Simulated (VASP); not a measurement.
# Si in VASP: how settings move the r2SCAN single point, part 2 of 2

VASP 6.6.1, plane waves, PAW; reference level r2SCAN.

**5. Altered input 3**

INCAR reads:

```
SIGMA = 0.010000
EDIFF = 1.00e-07
ALGO = Normal
METAGGA = R2SCAN
PREC = Accurate
IBRION = -1
ISIF = 2
ISMEAR = 0
NBANDS = 11
NSW = 0
LASPH = .TRUE.
LCHARG = .FALSE.
LWAVE = .FALSE.
LREAL = .FALSE.
ENCUT = 400
NELM = 54
```

KPOINTS reads:

```
KPOINTS created by Atomic Simulation Environment
0
Gamma
8 8 8
0 0 0
```

POSCAR reads:

```
Si
 1.0000000000000000
     0.0000000000000000    2.7221188956232685    2.7221188956232685
     2.7221188956232685    0.0000000000000000    2.7221188956232685
     2.7221188956232685    2.7221188956232685    0.0000000000000000
 Si
   2
Cartesian
  0.0000000000000000 -0.0000000000000000  0.0000000000000000
  1.3610594478116342  1.3610594478116342  1.3610594478116342
```

On the command line:

```console
$ mpirun -np 1 vasp_std
```

Standard output, without the iteration lines:

```text
POSCAR found type information on POSCAR Si
 POSCAR found :  1 types and       2 ions
 -----------------------------------------------------------------------------
|                                                                             |
|                                                                             |
|     You enforced a specific xc type in the INCAR file but a different       |
|     I HOPE YOU KNOW WHAT YOU ARE DOING!                                     |
|                                                                             |
 -----------------------------------------------------------------------------

 LDA part: xc-table for (None), standard interpolation
 POSCAR, INCAR and KPOINTS ok, starting setup
 FFT: planning ... GRIDC
 FFT: planning ... GRID_SOFT
 FFT: planning ... GRID
 WAVECAR not read
 entering main loop
```

OSZICAR:

```text
N       E                     dE             d eps       ncg     rms          rms(c)
DAV:   1    -0.275281986969E+01   -0.27528E+01   -0.26783E+03   638   0.459E+02
DAV:   2    -0.182444229779E+02   -0.15492E+02   -0.14954E+02   841   0.784E+01
DAV:   3    -0.187117788243E+02   -0.46736E+00   -0.46620E+00   797   0.117E+01
DAV:   4    -0.187150611130E+02   -0.32823E-02   -0.32819E-02   754   0.126E+00
DAV:   5    -0.187150922808E+02   -0.31168E-04   -0.31167E-04   790   0.112E-01    0.598E+00
DAV:   6    -0.175505848054E+02    0.11645E+01   -0.13088E-01   710   0.204E+00    0.411E+00
DAV:   7    -0.175486714315E+02    0.19134E-02   -0.14604E-01   680   0.185E+00    0.303E-01
DAV:   8    -0.175477447937E+02    0.92664E-03   -0.57632E-03   710   0.415E-01    0.406E-01
DAV:   9    -0.175478729200E+02   -0.12813E-03   -0.31245E-04   749   0.136E-01    0.375E-02
DAV:  10    -0.175478847177E+02   -0.11798E-04   -0.64036E-06   753   0.179E-02    0.114E-02
DAV:  11    -0.175478883722E+02   -0.36545E-05   -0.13288E-06   758   0.744E-03    0.287E-03
DAV:  12    -0.175478883170E+02    0.55271E-07   -0.58142E-08   466   0.153E-03
   1 F= -.17547888E+02 E0= -.17547888E+02  d E =-.123063E-23
```

Parts of OUTCAR:

```text
k-points           NKPTS =     29   k-points in BZ     NKDIM =     29   number of bands    NBANDS=     11

   NELECT =       8.0000    total number of electrons

   dimension x,y,z NGX =    28 NGY =   28 NGZ =   28
   dimension x,y,z NGXF=    56 NGYF=   56 NGZF=   56

  energy-cutoff  :      400.00
  volume of cell :       40.34
      direct lattice vectors                 reciprocal lattice vectors
     0.000000000  2.722118896  2.722118896    -0.183680441  0.183680441  0.183680441
     2.722118896  0.000000000  2.722118896     0.183680441 -0.183680441  0.183680441
     2.722118896  2.722118896  0.000000000     0.183680441  0.183680441 -0.183680441

 k-points in reciprocal lattice and weights: KPOINTS created by Atomic Simulation Env
   0.00000000  0.00000000  0.00000000       0.002
   0.12500000  0.00000000  0.00000000       0.016
   0.25000000  0.00000000  0.00000000       0.016
   0.37500000  0.00000000  0.00000000       0.016
   0.50000000  0.00000000  0.00000000       0.008
   0.12500000  0.12500000  0.00000000       0.012
   0.25000000  0.12500000  0.00000000       0.047
   0.37500000  0.12500000  0.00000000       0.047
[... 21 more k-points ...]

 E-fermi :   5.7301

 k-point     1 :       0.0000    0.0000    0.0000
  band No.  band energies     occupation
      1      -6.8101      2.00000
      2       5.6632      2.00000
      3       5.6632      2.00000
      4       5.6632      2.00000
      5       8.4182      0.00000
      6       8.4182      0.00000
      7       8.4182      0.00000
      8       9.5602      0.00000
      9      13.7873      0.00000
     10      13.7873      0.00000
     11      14.3311      0.00000

 k-point     2 :       0.1250    0.0000    0.0000
  band No.  band energies     occupation
      1      -6.5966      2.00000
      2       4.0301      2.00000
      3       5.3603      2.00000
      4       5.3603      2.00000
      5       8.4455      0.00000
      6       8.8647      0.00000
      7       8.8647      0.00000
      8      10.8737      0.00000
      9      13.3117      0.00000
     10      13.3117      0.00000
     11      15.1190      0.00000

 k-point     3 :       0.2500    0.0000    0.0000
  band No.  band energies     occupation
      1      -5.9739      2.00000
      2       1.6068      2.00000
      3       4.8633      2.00000
      4       4.8633      2.00000
      5       8.0061      0.00000
      6       9.4163      0.00000
      7       9.4163      0.00000
      8      13.1563      0.00000
      9      13.2886      0.00000
     10      13.2886      0.00000
     11      15.3413      0.00000

 k-point     4 :       0.3750    0.0000    0.0000
  band No.  band energies     occupation
      1      -5.0406      2.00000
      2      -0.5027      2.00000
      3       4.5162      2.00000
      4       4.5162      2.00000
      5       7.6476      0.00000
      6       9.3678      0.00000
      7       9.3678      0.00000
      8      14.1454      0.00000
      9      14.7552      0.00000
     10      14.7552      0.00000
     11      16.0689      0.00000

[... the tables of k-points 5 to 29 left out ...]

  Total       -0.0589407     -0.0589407     -0.0589407      0.0000000      0.0000000      0.0000000
  in kB       -2.3408572     -2.3408572     -2.3408572      0.0000000      0.0000000      0.0000000
  external PRESSURE =      -2.3408572 kB  Pullay stress =       0.0000000 kB

 POSITION                                       TOTAL-FORCE (eV/Angst)
 -----------------------------------------------------------------------------------
      0.00000      0.00000      0.00000        -0.000000     -0.000000     -0.000000
      1.36106      1.36106      1.36106         0.000000      0.000000      0.000000
 -----------------------------------------------------------------------------------
    total drift:                                0.000000      0.000000     -0.000000

  FREE ENERGIE OF THE ION-ELECTRON SYSTEM (eV)
  ---------------------------------------------------
  free  energy   TOTEN  =       -17.5478883170 eV

  energy  without entropy=      -17.5478883170  energy(sigma->0) =      -17.54788832
```

It took 28 s on 1 MPI rank of Intel Xeon Platinum 8488C, shared host; peak memory 0.15 GiB.

Changed: ENCUT = 400, NELM = 54. The run ends normally. Against the reference the energy moves by -0.4 meV/atom.

**6. Altered input 4**

INCAR reads:

```
ENCUT = 520.000000
SIGMA = 0.010000
EDIFF = 1.00e-07
ALGO = Normal
METAGGA = R2SCAN
PREC = Accurate
IBRION = -1
ISIF = 2
ISMEAR = 0
NBANDS = 11
NSW = 0
LASPH = .TRUE.
LCHARG = .FALSE.
LWAVE = .FALSE.
LREAL = .FALSE.
NELM = 82
```

KPOINTS reads:

```
KPOINTS created by Atomic Simulation Environment
0
Gamma
1 1 1
0 0 0
```

POSCAR reads:

```
Si
 1.0000000000000000
     0.0000000000000000    2.7221188956232685    2.7221188956232685
     2.7221188956232685    0.0000000000000000    2.7221188956232685
     2.7221188956232685    2.7221188956232685    0.0000000000000000
 Si
   2
Cartesian
  0.0000000000000000 -0.0000000000000000  0.0000000000000000
  1.3610594478116342  1.3610594478116342  1.3610594478116342
```

On the command line:

```console
$ mpirun -np 1 vasp_std
```

Standard output, without the iteration lines:

```text
POSCAR found type information on POSCAR Si
 POSCAR found :  1 types and       2 ions
 -----------------------------------------------------------------------------
|                                                                             |
|                                                                             |
|     You enforced a specific xc type in the INCAR file but a different       |
|     I HOPE YOU KNOW WHAT YOU ARE DOING!                                     |
|                                                                             |
 -----------------------------------------------------------------------------

 LDA part: xc-table for (None), standard interpolation
 POSCAR, INCAR and KPOINTS ok, starting setup
 FFT: planning ... GRIDC
 FFT: planning ... GRID_SOFT
 FFT: planning ... GRID
 WAVECAR not read
 entering main loop
```

OSZICAR:

```text
N       E                     dE             d eps       ncg     rms          rms(c)
DAV:   1     0.216617466906E+02    0.21662E+02   -0.40719E+03    22   0.565E+02
DAV:   2    -0.150186099615E+01   -0.23164E+02   -0.21589E+02    30   0.794E+01
DAV:   3    -0.205440316156E+01   -0.55254E+00   -0.55188E+00    28   0.126E+01
DAV:   4    -0.205793976750E+01   -0.35366E-02   -0.35360E-02    22   0.134E+00
DAV:   5    -0.205797763184E+01   -0.37864E-04   -0.37864E-04    25   0.124E-01    0.883E+00
DAV:   6    -0.591628936247E+00    0.14663E+01   -0.26233E-01    22   0.317E+00    0.604E+00
DAV:   7    -0.446087024803E+00    0.14554E+00   -0.94709E-01    22   0.517E+00    0.677E-01
DAV:   8    -0.444889422266E+00    0.11976E-02   -0.25329E-02    22   0.106E+00    0.816E-01
DAV:   9    -0.446795133042E+00   -0.19057E-02   -0.16132E-03    22   0.305E-01    0.342E-01
DAV:  10    -0.446564080521E+00    0.23105E-03   -0.10055E-03    22   0.183E-01    0.778E-02
DAV:  11    -0.446563486050E+00    0.59447E-06   -0.31812E-05    22   0.426E-02    0.946E-03
DAV:  12    -0.446561881671E+00    0.16044E-05   -0.95182E-07    22   0.676E-03    0.108E-03
DAV:  13    -0.446561670415E+00    0.21126E-06   -0.70833E-08    14   0.208E-03    0.228E-03
DAV:  14    -0.446561971917E+00   -0.30150E-06   -0.34842E-09    11   0.491E-04    0.114E-04
DAV:  15    -0.446561977062E+00   -0.51441E-08   -0.35742E-10    11   0.118E-04
   1 F= -.44656198E+00 E0= -.44656198E+00  d E =-.454258E-35
```

From OUTCAR:

```text
k-points           NKPTS =      1   k-points in BZ     NKDIM =      1   number of bands    NBANDS=     11

   NELECT =       8.0000    total number of electrons

   dimension x,y,z NGX =    30 NGY =   30 NGZ =   30
   dimension x,y,z NGXF=    60 NGYF=   60 NGZF=   60

  energy-cutoff  :      520.00
  volume of cell :       40.34
      direct lattice vectors                 reciprocal lattice vectors
     0.000000000  2.722118896  2.722118896    -0.183680441  0.183680441  0.183680441
     2.722118896  0.000000000  2.722118896     0.183680441 -0.183680441  0.183680441
     2.722118896  2.722118896  0.000000000     0.183680441  0.183680441 -0.183680441

 k-points in reciprocal lattice and weights: KPOINTS created by Atomic Simulation Env
   0.00000000  0.00000000  0.00000000       1.000

 E-fermi :   6.6408

 k-point     1 :       0.0000    0.0000    0.0000
  band No.  band energies     occupation
      1      -5.8017      2.00000
      2       6.5529      2.00000
      3       6.5529      2.00000
      4       6.5529      2.00000
      5       9.3257      0.00000
      6       9.3257      0.00000
      7       9.3257      0.00000
      8      10.7484      0.00000
      9      13.9364      0.00000
     10      14.3237      0.00000
     11      14.3237      0.00000

  Total        9.9450274      9.9450274      9.9450274      0.0000000      0.0000000     -0.0000000
  in kB      394.9710805    394.9710805    394.9710805      0.0000000      0.0000000     -0.0000000
  external PRESSURE =     394.9710805 kB  Pullay stress =       0.0000000 kB

 POSITION                                       TOTAL-FORCE (eV/Angst)
 -----------------------------------------------------------------------------------
      0.00000      0.00000      0.00000        -0.000000     -0.000000     -0.000000
      1.36106      1.36106      1.36106         0.000000      0.000000      0.000000
 -----------------------------------------------------------------------------------
    total drift:                               -0.000000     -0.000000     -0.000000

  FREE ENERGIE OF THE ION-ELECTRON SYSTEM (eV)
  ---------------------------------------------------
  free  energy   TOTEN  =        -0.4465619771 eV

  energy  without entropy=       -0.4465619771  energy(sigma->0) =       -0.44656198
```

Run time: 8.3 s. Hardware: 1 MPI rank of Intel Xeon Platinum 8488C, shared host; peak memory 0.15 GiB.

Changed: mesh 1×1×1. VASP runs to the end. Against the reference the energy moves by +8.55 eV/atom; the pressure goes from -0.2 to 39.5 GPa, the gap on the mesh goes from 0.83 to 2.77 eV.

One k-point can't sample the Brillouin zone of so small a cell. The result is off the reference.

Remedy: use a mesh fitted to the cell.

**7. Comparison**

This closing draws on all 2 parts.

| run | changed | ending | energy change (meV/atom) | pressure (GPa) | gap on the mesh (eV; negative: overlap) | electronic steps | time | usable |
| --- | --- | --- | --- | --- | --- | --- | --- | --- |
| ref. | – | converged | 0 | -0.2 | 0.83 | 12 | 50 s | yes |
| 1 | ISMEAR = -5, SIGMA = 0.1 | converged | 0.0 | -0.2 | 0.83 | 12 | 40 s | yes |
| 2 | ENCUT = 700 | converged | 0.2 | -0.2 | 0.83 | 12 | 65 s | yes |
| 3 | ENCUT = 400, NELM = 54 | converged | -0.4 | -0.2 | 0.83 | 12 | 28 s | yes |
| 4 | mesh 1×1×1 | converged | 8550.3 | 39.5 | 2.77 | 15 | 8.3 s | no |

**Reading.** Of 4 altered inputs, 1 ended normally on a faulty or unsound input, 3 gave usable results. Among the usable ones with comparable energies, «ENCUT = 400, NELM = 54» moves the energy most, by -0.4 meV/atom.
